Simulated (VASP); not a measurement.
Input:

```xyz
4
Lattice="2.0703 -3.5859 0.0000 2.0703 3.5859 0.0000 0.0000 0.0000 5.6801" Properties=species:S:1:pos:R:3 pbc="T T T"
Mn     2.0703     3.5859     2.8400
Mn     2.0703     3.5859     0.0000
Sb     2.0703     1.1953     1.4200
Sb     2.0703    -1.1953     4.2601
```
Starting moments (μB, in the order of the record's atoms Mn Mn Sb Sb): 3.2 3.2 -0.1 -0.1.

All values below come from PBE GGA, VASP's PBE PAW potentials (set 64) (plane waves; VASP). Numerical set-up: 480 eV cut-off, 8×8×6 Γ-centred mesh, first-order Methfessel-Paxton smearing of 0.10 eV, potentials Mn_pv Sb.

Give the stress tensor in GPa (positive for a compressed cell).

```
-2.44   0.00   0.00
 0.00  -2.44   0.00
 0.00   0.00  -2.73
```
The pressure is its mean diagonal, -2.54 GPa.

The compound is MnSb in the NiAs type structure. This cell was strained or had an atom moved on purpose.
